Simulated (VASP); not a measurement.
Level of theory: PBE GGA, VASP's PBE PAW potentials (set 64) (plane waves; VASP).

The input files of a VASP run:

INCAR:
```
! general
SYSTEM  =  Ca(210) slab
PREC    =  Normal
ENCUT   =  400
LREAL   =  .False.
LASPH   =  .True.

! electronic loop
EDIFF   =  1E-5
NELM    =  100
NELMIN  =  4
ALGO    =  Normal

! smearing
ISMEAR  =  1
SIGMA   =  0.1

! functional
GGA     =  PE

! ions
IBRION  =  2
NSW     =  50
ISIF    =  2
EDIFFG  =  -0.03

! output
LWAVE   =  .True.
LCHARG  =  .False.

! other
LDIPOL  =  .True.
IDIPOL  =  3
DIPOL   =  0.5 0.5 0.5
```

**KPOINTS**
```
Automatic mesh
0
Gamma
6 6 1
0 0 0
```

File POSCAR:
```
Ca(210) slab
1.0
  6.7665599489   0.0000000000   0.0000000000
  4.5110402959   5.0434965017   0.0000000000
  0.0000000000   0.0000000000  24.7350036342
Ca
8
Cartesian
  5.0749201102   2.2695734258   8.0436005668
  8.4582001836   3.7826223763   9.2790150583
  0.5638800122   0.2521748251  10.5144048148
  3.9471600857   1.7652237756  11.7497945713
  7.3304401591   3.2782727261  12.9852090629
 10.7137202326   4.7913216766  14.2205988194
  2.8194000612   1.2608741254  15.4559885759
  6.2026801346   2.7739230759  16.6914030674
```

POTCAR, in this order: Ca_sv (PBE.64 set). Program: vasp_std.

Q: Predict the energy per atom (σ→0), band gap (on the k-mesh).

A: 
```
Item                                                        Result
------------------------  ----------------------------------------
energy per atom (σ→0)                           -157.8 kJ/mol-atom
band gap (on the k-mesh)  none (metal, semimetal or under 0.01 eV)
```

OSZICAR:
```
...
   6 F= -.13079294E+02 E0= -.13081481E+02  d E =-.129075E-02
       N       E                     dE             d eps       ncg     rms          rms(c)
DAV:   1    -0.130636644134E+02    0.15628E-01   -0.86102E+00  1248   0.169E+01    0.564E-01
DAV:   2    -0.130808881873E+02   -0.17224E-01   -0.21749E-01  1296   0.270E+00    0.212E-01
DAV:   3    -0.130813988481E+02   -0.51066E-03   -0.98872E-03  1920   0.391E-01    0.818E-02
DAV:   4    -0.130814749279E+02   -0.76080E-04   -0.48344E-04  1768   0.941E-02    0.338E-02
DAV:   5    -0.130814822461E+02   -0.73182E-05   -0.73738E-05  1192   0.316E-02
   7 F= -.13081482E+02 E0= -.13083553E+02  d E =-.347902E-02
```

The cell is a thin slab with vacuum, built from Ca (fcc): (210) face.
